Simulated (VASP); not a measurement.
# AlHg (F-43m) in VASP: further runs, part 2 of 2

VASP 6.6.1. The steps go on from the part before.

## (5) Band structure, PBE, spin-orbit coupling, no magnetisation

Input file POSCAR:

```
AlHg
1.0
    0.0000000000      3.0685300000      3.0685300000
    3.0685300000      0.0000000000      3.0685300000
    3.0685300000      3.0685300000      0.0000000000
Al Hg
1 1
Direct
    0.0000000000      0.0000000000      0.0000000000
    0.7500000000      0.7500000000      0.7500000000
```

Input file INCAR.step1:

```
SYSTEM = AlHg
ALGO = Fast ; EDIFF = 1E-7
ENCUT = 520 ; GGA = PE
GGA_COMPAT = .False. ; ISIF = 2
ISMEAR = -1 ; LASPH = .True.
LCHARG = .True. ; LNONCOLLINEAR = .True.
LORBIT = 11 ; LREAL = .False.
LSORBIT = .True. ; LWAVE = .False.
MAGMOM = 0 0 0 0 0 0 ; NBANDS = 27
NELM = 60 ; PREC = Accurate
SIGMA = 0.05
```

Input file KPOINTS.step1:

```
k-points
0
Gamma
  6 6 6
  0 0 0
```

Input file INCAR.step2:

```
SYSTEM = AlHg
ALGO = Fast ; EDIFF = 1E-7
ENCUT = 520 ; GGA = PE
GGA_COMPAT = .False. ; ICHARG = 11
ISIF = 2 ; ISMEAR = 0
LASPH = .True. ; LCHARG = .False.
LNONCOLLINEAR = .True. ; LORBIT = 11
LREAL = .False. ; LSORBIT = .True.
LWAVE = .False. ; MAGMOM = 0 0 0 0 0 0
NBANDS = 27 ; NELM = 60
PREC = Accurate ; SIGMA = 0.05
```

Input file KPOINTS.step2:

```
path GXWKGLUWLK,UX
15
line-mode
reciprocal
 0.0000000000  0.0000000000  0.0000000000  G
 0.5000000000  0.0000000000  0.5000000000  X

 0.5000000000  0.0000000000  0.5000000000  X
 0.5000000000  0.2500000000  0.7500000000  W

 0.5000000000  0.2500000000  0.7500000000  W
 0.3750000000  0.3750000000  0.7500000000  K

 0.3750000000  0.3750000000  0.7500000000  K
 0.0000000000  0.0000000000  0.0000000000  G

 0.0000000000  0.0000000000  0.0000000000  G
 0.5000000000  0.5000000000  0.5000000000  L

 0.5000000000  0.5000000000  0.5000000000  L
 0.6250000000  0.2500000000  0.6250000000  U

 0.6250000000  0.2500000000  0.6250000000  U
 0.5000000000  0.2500000000  0.7500000000  W

 0.5000000000  0.2500000000  0.7500000000  W
 0.5000000000  0.5000000000  0.5000000000  L

 0.5000000000  0.5000000000  0.5000000000  L
 0.3750000000  0.3750000000  0.7500000000  K

 0.6250000000  0.2500000000  0.6250000000  U
 0.5000000000  0.0000000000  0.5000000000  X
```

Potentials or basis: VASP PAW PBE potentials, release 64 (Al, Hg).

Started as:

```console
$ cat potpaw_PBE.64/Al/POTCAR potpaw_PBE.64/Hg/POTCAR > POTCAR
$ cp INCAR.step1 INCAR
$ cp KPOINTS.step1 KPOINTS
$ mpirun -np 1 vasp_ncl > vasp.out
$ cp INCAR.step2 INCAR
$ cp KPOINTS.step2 KPOINTS
$ mpirun -np 1 vasp_ncl > vasp.out
```

OUTCAR:

```text
SYSTEM = AlHg
   EDIFF = 1E-7
   ENCUT = 520
   GGA = PE
   ICHARG = 11
   ISIF = 2
   ISMEAR = 0
   LASPH = .True.
   LNONCOLLINEAR = .True.
   LORBIT = 11
   LREAL = .False.
   LSORBIT = .True.
   NELM = 60
   PREC = Accurate

 ion  position               nearest neighbor table
   1  0.000  0.000  0.000-   2 2.66   2 2.66   2 2.66   2 2.66
   2  0.750  0.750  0.750-   1 2.66   1 2.66   1 2.66   1 2.66

  LATTYP: Found a face centered cubic cell.
 ALAT       =     6.1370600000

  Lattice vectors:

 A1 = (   0.0000000000,   3.0685300000,   3.0685300000)
 A2 = (   3.0685300000,   0.0000000000,   3.0685300000)
 A3 = (   3.0685300000,   3.0685300000,   0.0000000000)

Analysis of symmetry for initial positions (statically):
=====================================================================
 Subroutine PRICEL returns:
 Original cell was already a primitive cell.

 Routine SETGRP: Setting up the symmetry group for a
 face centered cubic supercell.

 Subroutine GETGRP returns: Found 24 space group operations
 (whereof 24 operations were pure point group operations)
 out of a pool of 48 trial point group operations.

The static configuration has the point symmetry T_d .

Analysis of symmetry for dynamics (positions and initial velocities):
=====================================================================
 Subroutine PRICEL returns:
 Original cell was already a primitive cell.

 Routine SETGRP: Setting up the symmetry group for a
 face centered cubic supercell.

 Subroutine GETGRP returns: Found 24 space group operations
 (whereof 24 operations were pure point group operations)
 out of a pool of 48 trial point group operations.

The dynamic configuration has the point symmetry T_d .

Analysis of structural, dynamic, and magnetic symmetry:
=====================================================================
 Subroutine PRICEL returns:
 Original cell was already a primitive cell.

[... 900 lines left out ...]
      4.60280      4.60280      4.60280        -0.000000      0.000000     -0.000000
 -----------------------------------------------------------------------------------
    total drift:                               -0.000000     -0.000000     -0.000000

  FREE ENERGIE OF THE ION-ELECTRON SYSTEM (eV)
  ---------------------------------------------------
  free  energy   TOTEN  =        -3.9552432728 eV

  energy  without entropy=       -3.9541315785  energy(sigma->0) =       -3.95468743

 Spin-Orbit-Coupling matrix elements

 Ion:    1  E_soc:      0.0006357
 l=   1
     0.0000000     0.0001060     0.0001060
     0.0001060     0.0000000     0.0001060
     0.0001060     0.0001060     0.0000000
 l=   2
     0.0000000     0.0000000     0.0000000     0.0000000     0.0000000
     0.0000000     0.0000000     0.0000000     0.0000000     0.0000000
     0.0000000     0.0000000     0.0000000     0.0000000     0.0000000
     0.0000000     0.0000000     0.0000000     0.0000000     0.0000000
     0.0000000     0.0000000     0.0000000     0.0000000     0.0000000
 l=   3
     0.0000000     0.0000000     0.0000000     0.0000000     0.0000000     0.0000000     0.0000000
     0.0000000     0.0000000     0.0000000     0.0000000     0.0000000     0.0000000     0.0000000
     0.0000000     0.0000000     0.0000000     0.0000000     0.0000000     0.0000000     0.0000000
     0.0000000     0.0000000     0.0000000     0.0000000     0.0000000     0.0000000     0.0000000
     0.0000000     0.0000000     0.0000000     0.0000000     0.0000000     0.0000000     0.0000000
     0.0000000     0.0000000     0.0000000     0.0000000     0.0000000     0.0000000     0.0000000
     0.0000000     0.0000000     0.0000000     0.0000000     0.0000000     0.0000000     0.0000000

 Ion:    2  E_soc:     -0.6627057
 l=   1
     0.0000000    -0.0399521    -0.0399521
    -0.0399521     0.0000000    -0.0399521
    -0.0399521    -0.0399521     0.0000000
 l=   2
     0.0000000    -0.0141766     0.0000000    -0.0141766    -0.0563223
    -0.0141766     0.0000000    -0.0422417    -0.0141766    -0.0140806
     0.0000000    -0.0422417     0.0000000    -0.0422417     0.0000000
    -0.0141766    -0.0141766    -0.0422417     0.0000000    -0.0140806
    -0.0563223    -0.0140806     0.0000000    -0.0140806     0.0000000
 l=   3
     0.0000000     0.0000000     0.0000000     0.0000000     0.0000000     0.0000000     0.0000000
     0.0000000     0.0000000     0.0000000     0.0000000     0.0000000     0.0000000     0.0000000
     0.0000000     0.0000000     0.0000000     0.0000000     0.0000000     0.0000000     0.0000000
     0.0000000     0.0000000     0.0000000     0.0000000     0.0000000     0.0000000     0.0000000
     0.0000000     0.0000000     0.0000000     0.0000000     0.0000000     0.0000000     0.0000000
     0.0000000     0.0000000     0.0000000     0.0000000     0.0000000     0.0000000     0.0000000
     0.0000000     0.0000000     0.0000000     0.0000000     0.0000000     0.0000000     0.0000000

 total charge

# of ion       s       p       d       tot
------------------------------------------
    1        0.492   0.257   0.000   0.749
    2        0.921   0.425   9.242  10.588
--------------------------------------------------
tot          1.413   0.682   9.242  11.337

 magnetization (x)

# of ion       s       p       d       tot
------------------------------------------
    1        0.000   0.000   0.000   0.000
    2       -0.000   0.000   0.000   0.000
--------------------------------------------------
tot         -0.000   0.000   0.000   0.000

 magnetization (y)

# of ion       s       p       d       tot
------------------------------------------
    1        0.000   0.000   0.000   0.000
    2       -0.000   0.000  -0.000   0.000
--------------------------------------------------
tot          0.000   0.000  -0.000   0.000

 magnetization (z)

# of ion       s       p       d       tot
------------------------------------------
    1        0.000  -0.000   0.000  -0.000
    2       -0.000  -0.000  -0.000  -0.000
--------------------------------------------------
tot          0.000  -0.000  -0.000  -0.000
```

OUTCAR.step1:

```text
SYSTEM = AlHg
   EDIFF = 1E-7
   ENCUT = 520
   GGA = PE
   ISIF = 2
   ISMEAR = -1
   LASPH = .True.
   LNONCOLLINEAR = .True.
   LORBIT = 11
   LREAL = .False.
   LSORBIT = .True.
   NELM = 60
   PREC = Accurate

[... 962 lines left out ...]

# of ion       s       p       d       tot
------------------------------------------
    1        0.000   0.000   0.000   0.000
    2        0.000   0.000  -0.000   0.000
--------------------------------------------------
tot          0.000   0.000  -0.000   0.000

 magnetization (z)

# of ion       s       p       d       tot
------------------------------------------
    1       -0.000   0.000   0.000  -0.000
    2       -0.000  -0.000  -0.000  -0.000
--------------------------------------------------
tot         -0.000  -0.000  -0.000  -0.000
```

Wall time 4.4 min (1 thread of Intel Xeon Platinum 8259CL at 2.50GHz (Skylake/Cascade Lake), shared host); peak memory 0.53 GiB.

Caveat: the log is that of the step along the path at fixed density, whose energy, stress, charges and moments have no meaning.

## (6) Band structure, PBE

POSCAR is that of step 5.

Input file INCAR.step1:

```
SYSTEM = AlHg
  ALGO = Fast
  BMIX = 2.0
  EDIFF = 1E-8
  ENCUT = 520
  GGA = PE
  ISIF = 2
  ISMEAR = -1
  LASPH = .TRUE.
  LCHARG = .TRUE.
  LREAL = .FALSE.
  LWAVE = .FALSE.
  NBANDS = 14
  NELM = 60
  PREC = Accurate
  SIGMA = 0.05
```

Input file KPOINTS.step1:

```
k-points
0
G
  6 6 6
  0 0 0
```

Input file INCAR.step2:

```
SYSTEM = AlHg
  ALGO = Fast
  BMIX = 2.0
  EDIFF = 1E-8
  ENCUT = 520
  GGA = PE
  ICHARG = 11
  ISIF = 2
  ISMEAR = 0
  LASPH = .TRUE.
  LCHARG = .FALSE.
  LREAL = .FALSE.
  LWAVE = .FALSE.
  NBANDS = 14
  NELM = 60
  PREC = Accurate
  SIGMA = 0.05
```

Changes to KPOINTS.step2 since step 5:

```diff
@@ -1,3 +1,3 @@
 path GXWKGLUWLK,UX
-15
+20
 line-mode
```

Potentials or basis: VASP PAW PBE potentials, release 64 (Al, Hg).

Started as:

```console
$ cat potpaw_PBE.64/Al/POTCAR potpaw_PBE.64/Hg/POTCAR > POTCAR
$ cp INCAR.step1 INCAR
$ cp KPOINTS.step1 KPOINTS
$ mpirun -np 1 vasp_std > vasp.out
$ cp INCAR.step2 INCAR
$ cp KPOINTS.step2 KPOINTS
$ mpirun -np 1 vasp_std > vasp.out
```

It took 68 s on 1 thread of Intel Xeon Platinum 8259CL at 2.50GHz (Skylake/Cascade Lake), shared host; peak memory 0.29 GiB.

It converged, with:

| Quantity | Value |
| --- | --- |
| Band gap along the path | none (metal or under the smearing width) |

Levels at the corners of the path, in eV from the Fermi level:
```
point  band 6  band 7  band 8  band 9  band 10  band 11
    Γ   -7.48    3.72    3.72    3.72     4.49     4.83
    X   -4.91   -3.94    0.01    0.01     2.99     3.64
    X   -4.91   -3.94    0.01    0.01     2.99     3.64
    W   -4.91   -3.48   -1.09   -0.72     6.18     6.40
    W   -4.91   -3.48   -1.09   -0.72     6.18     6.40
    K   -5.06   -3.51   -1.38    0.53     3.62     6.13
    K   -5.06   -3.51   -1.38    0.53     3.62     6.13
    Γ   -7.48    3.72    3.72    3.72     4.49     4.83
    Γ   -7.48    3.72    3.72    3.72     4.49     4.83
    L   -5.90   -3.85    1.94    1.94     3.64     5.87
    L   -5.90   -3.85    1.94    1.94     3.64     5.87
    U   -5.06   -3.51   -1.38    0.53     3.62     6.13
    U   -5.06   -3.51   -1.38    0.53     3.62     6.13
    W   -4.91   -3.48   -1.09   -0.72     6.18     6.40
    W   -4.91   -3.48   -1.09   -0.72     6.18     6.40
    L   -5.90   -3.85    1.94    1.94     3.64     5.87
    L   -5.90   -3.85    1.94    1.94     3.64     5.87
    K   -5.06   -3.51   -1.38    0.53     3.62     6.13
    U   -5.06   -3.51   -1.38    0.53     3.62     6.13
    X   -4.91   -3.94    0.01    0.01     2.99     3.64
```

Caveat: the log is that of the step along the path at fixed density, whose energy, stress, charges and moments have no meaning; spin-orbit coupling is left out, which moves the levels of the heavy elements.
